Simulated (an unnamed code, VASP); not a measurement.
# Cross-check of ZrSe2 (1T ZrSe2 monolayer) between VASP and the unnamed code, part 2 of 2

Wanted: the spread between two codes on one cell, functional and k mesh. Of the first pair: The structure shown is the start of the unnamed-code relaxation below; VASP solves that cell, so the two are compared at the walk's first step.

VASP 6.6.1 and the unnamed code.

So far: Set-up; the unnamed code: relaxation, PBE; VASP: single point, PBE, start cell, pair 1.

## 3. VASP: single point, PBE, start cell, pair 1 (continued)

Level of this step: PBE; plane waves and PAW (Zr_sv, Se) (VASP).

Numbers of over 12 decimals in the logs are rounded to 6 here.

From OUTCAR (step 3):

```text
ion  position               nearest neighbor table
   1  0.000  0.000  0.500-   2 2.89   3 2.89   3 2.89   2 2.89   2 2.89   3 2.89
   2  0.333  0.667  0.604-   1 2.89   1 2.89   1 2.89
   3  0.667  0.333  0.396-   1 2.89   1 2.89   1 2.89

  LATTYP: Found a hexagonal cell.
 ALAT       =     4.0474000000
 C/A-ratio  =     4.0519839897

 Subroutine GETGRP returns: Found 12 space group operations
 (whereof 12 operations were pure point group operations)

The static configuration has the point symmetry D_3d.

 Found      5 irreducible k-points:

   k-points           NKPTS =      5   k-points in BZ     NKDIM =      5   number of bands    NBANDS=     18

   dimension x,y,z NGX =    28 NGY =   28 NGZ =  108
   dimension x,y,z NGXF=    56 NGYF=   56 NGZF=  216

   ENCUT  =  400.0 eV  29.40 Ry    5.42 a.u.   6.60  6.60 26.74*2*pi/ulx,y,z

   NELECT =      24.0000    total number of electrons

 k-points in reciprocal lattice and weights: Automatic mesh
   0.00000000  0.00000000  0.00000000       0.040
   0.20000000 -0.00000000  0.00000000       0.240
   0.40000000 -0.00000000  0.00000000       0.240
   0.20000000  0.20000000  0.00000000       0.240
   0.40000000  0.20000000  0.00000000       0.240

 average (electrostatic) potential at core
       1 -87.6586       2 -59.8386       3 -59.8386

 E-fermi :  -2.2474

 k-point     1 :       0.0000    0.0000    0.0000
  band No.  band energies     occupation
    ...
      8      -4.4409      2.00000
      9      -4.4409      2.00000
     10      -3.3128      2.00000
     11      -2.5443      1.99475
     12      -2.5443      1.99475
     13      -1.4569      0.00000
     14      -1.4569      0.00000
     15      -1.0959      0.00000
     16       1.0600      0.00000
     17       1.0600      0.00000
    ...

 k-point     2 :       0.2000   -0.0000    0.0000
  band No.  band energies     occupation
    ...
      8      -4.9494      2.00000
      9      -4.3497      2.00000
     10      -4.0682      2.00000
     11      -3.1244      2.00000
     12      -3.0825      2.00000
     13      -1.5686      0.00000
     14      -0.8378      0.00000
     15      -0.5818      0.00000
     16       0.4555      0.00000
     17       0.9871      0.00000
    ...

 k-point     3 :       0.4000   -0.0000    0.0000
  band No.  band energies     occupation
    ...
      8      -5.1033      2.00000
      9      -4.5178      2.00000
     10      -4.3841      2.00000
     11      -3.6569      2.00000
     12      -3.3896      2.00000
     13      -1.8953      0.00175
     14      -0.4738      0.00000
     15      -0.2374      0.00000
     16       1.1829      0.00000
     17       1.2780      0.00000
    ...

  Total       -5.9370748     -5.9370740     -5.7555059      0.0000000      0.0000000     -0.0000000
  in kB      -40.8842837    -40.8842786    -39.6339522      0.0000000      0.0000000     -0.0000000
  external PRESSURE =     -40.4675048 kB  Pullay stress =       0.0000000 kB

  energy-cutoff  :      400.00
  volume of cell :      232.66
      direct lattice vectors                 reciprocal lattice vectors
     4.047400000  0.000000000  0.000000000     0.247072194  0.142647207  0.000000000
    -2.023700000  3.505151000  0.000000000     0.000000000  0.285294414  0.000000000
     0.000000000  0.000000000 16.400000000     0.000000000  0.000000000  0.060975610

 POSITION                                       TOTAL-FORCE (eV/Angst)
 -----------------------------------------------------------------------------------
      0.00000      0.00000      8.20000        -0.000000      0.000000      0.000000
      0.00000      2.33677      9.90217         0.000000     -0.000000     -1.679064
      2.02370      1.16838      6.49783        -0.000000      0.000000      1.679064
 -----------------------------------------------------------------------------------
    total drift:                                0.000000      0.000000      0.000000

  FREE ENERGIE OF THE ION-ELECTRON SYSTEM (eV)
  ---------------------------------------------------
  free  energy   TOTEN  =       -18.9358277668 eV

  energy  without entropy=      -18.9355126548  energy(sigma->0) =      -18.93567021

 total charge
# of ion       s       p       d       tot
------------------------------------------
    1        2.148   5.975   1.277   9.400
    2        1.464   2.308   0.016   3.787
    3        1.464   2.308   0.016   3.787
--------------------------------------------------
tot          5.075  10.591   1.309  16.975

[... 2 further parts left out ...]
```

## 4. Side by side

Known differences besides the potentials themselves: the data sets hold 44 valence electrons in the unnamed code (on its default PAW (the set named soft_2) files) and 24 in VASP; the cutoff is 420 eV in the unnamed code and 400 eV in VASP. Total energies have different zeros and are not compared.

Forces (eV/Å; atoms numbered as in POSCAR):

| atom | unnamed code x, y, z | VASP x, y, z |
| --- | --- | --- |
| Zr1 | 0.000, 0.000, 0.000 | 0.000, 0.000, 0.000 |
| Se2 | 0.000, 0.000, -1.687 | 0.000, 0.000, -1.679 |
| Se3 | 0.000, 0.000, 1.687 | 0.000, 0.000, 1.679 |

The forces differ by 3.9 meV/Å r.m.s., which is 0.5 % of the r.m.s. force of 0.792 eV/Å (both taken over all components). Where the cell holds vacuum, a pressure given here is an average over it and none of the material.

## 5. The unnamed code: relaxation, PBE

This run makes the geometry at which the two programs are then compared.

The structure compared here is the end of the unnamed-code relaxation.

This is the run of step 2 again, met here at its other cell.

## 6. VASP: single point, PBE, cell relaxed in part, pair 2

The same cell, functional, mesh and smearing now go to VASP, with its own data sets.

File INCAR:

```
SYSTEM = ZrSe2
PREC = Accurate
ENCUT = 500
EDIFF = 1E-06
NELM = 120
ISMEAR = -1
SIGMA = 0.05
LREAL = .FALSE.
ALGO = Normal
GGA = PE
NBANDS = 18
LASPH = .TRUE.
LORBIT = 11
LWAVE = .FALSE.
LCHARG = .FALSE.
ISIF = 2
GGA_COMPAT = .FALSE.
EFERMI = MIDGAP
```

File POSCAR:

```
ZrSe2
1.0
    3.8100233955      0.0000000000      0.0000000000
   -1.9050116978      3.2995770495      0.0000000000
    0.0000000000      0.0000000000     16.4000000000
Zr Se
1 2
Direct
    0.0000000000      0.0000000000      0.5000000000
    0.3333333333      0.6666666667      0.5963287387
    0.6666666667      0.3333333333      0.4036712613
```

File KPOINTS:

```
Automatic mesh
0
Gamma
5 5 1
0 0 0
```

The projector-augmented-wave data sets are Zr_sv and Se (PBE family, release 64).

Started as:

```sh
> mpirun -np 1 vasp_std
```

Log:

```text
[... set-up lines as in an earlier step ...]
 entering main loop
       N       E                     dE             d eps       ncg     rms          rms(c)
DAV:   1     0.173488971951E+03    0.17349E+03   -0.10181E+04   204   0.992E+02
DAV:   2    -0.320578582310E+01   -0.17669E+03   -0.17408E+03   250   0.240E+02
DAV:   3    -0.207836607255E+02   -0.17578E+02   -0.17533E+02   318   0.666E+01
DAV:   4    -0.212584090991E+02   -0.47475E+00   -0.47403E+00   246   0.112E+01
[...]
DAV:  18    -0.195503173514E+02   -0.10966E-04   -0.75936E-07   182   0.202E-03    0.251E-04
DAV:  19    -0.195503204588E+02   -0.31074E-05   -0.15984E-07   172   0.991E-04    0.220E-04
DAV:  20    -0.195503208243E+02   -0.36550E-06   -0.13311E-08   136   0.373E-04
   1 F= -.19550321E+02 E0= -.19550015E+02  d E =-.611517E-03
```

From OUTCAR (step 6):

```text
  Total        0.0171198      0.0171198     -0.1033993     -0.0000000      0.0000000     -0.0000000
  in kB        0.1330395      0.1330395     -0.8035230     -0.0000000      0.0000000     -0.0000000
  external PRESSURE =      -0.1791480 kB  Pullay stress =       0.0000000 kB

 POSITION                                       TOTAL-FORCE (eV/Angst)
 -----------------------------------------------------------------------------------
      0.00000      0.00000      8.20000         0.000000      0.000000      0.000000
     -0.00000      2.19972      9.77979         0.000000     -0.000000     -0.030033
      1.90501      1.09986      6.62021        -0.000000      0.000000      0.030033
 -----------------------------------------------------------------------------------
    total drift:                               -0.000000     -0.000000      0.000000

  FREE ENERGIE OF THE ION-ELECTRON SYSTEM (eV)
  ---------------------------------------------------
  free  energy   TOTEN  =       -19.5503208243 eV

  energy  without entropy=      -19.5497093069  energy(sigma->0) =      -19.55001507

[... 1 part as in an earlier step ...]

[... 2 further parts left out ...]
[key lines of the parts left out:]
E-fermi :  -1.6954
```

## 7. Side by side

What differs besides the data sets and the points named for the pairs above, as far as they apply: the data sets hold 44 valence electrons in the unnamed code (on its default PAW (the set named soft_2) files) and 24 in VASP; the cutoff is 420 eV in the unnamed code and 500 eV in VASP; the unnamed code's pressure holds a Pulay correction, VASP's none. Total energies have different zeros and are not compared.

The two programs side by side:

| quantity | unnamed code | VASP | difference |
| --- | --- | --- | --- |
| pressure (GPa) | -0.05 | -0.02 | -0.03 |
| gap on the k mesh (eV) | 0.573 | 0.571 | +0.001 |

The largest component of a force difference here is 16 meV/Å. A gap on the mesh is an upper bound, since the band edges may lie between its points. Where the cell holds vacuum, a pressure given here is an average over it and none of the material.

## 8. Outcome

```json
{
 "r.m.s. force difference (single point, PBE, start cell, pair 1)": "0.50 % of the r.m.s. force",
 "difference in gap on the k mesh (single point, PBE, cell relaxed in part, pair 2)": "0.0012 eV",
 "r.m.s. force difference (single point, PBE, cell relaxed in part, pair 2)": "7.7 meV/Å"
}
```

**Reading.** The r.m.s. force difference is 7.7 meV/Å (single point, PBE, cell relaxed in part, pair 2), within the 12 meV/Å picked in this series as the mark of a large difference. The data sets hold unlike numbers of valence electrons (44 in the unnamed code and 24 in VASP), so part of the differences may come from the potentials. How closely two codes agree says nothing of how well the functional describes the real material.

[Lines on the potential files, build, host, timing and source positions are cut from VASP's logs without a mark.]

[Logs are printed without paths, hosts, clocks, repeated set-up lines and the standing remarks that a program may print on its own settings, such as how far it seeks lower states.]

[Hosts, paths, dates, database ids (printed as entryN), source tags and the programs' standing remarks are cut or masked in the printed files.]

[VASP runs that did not converge can be left out without a line of their own.]
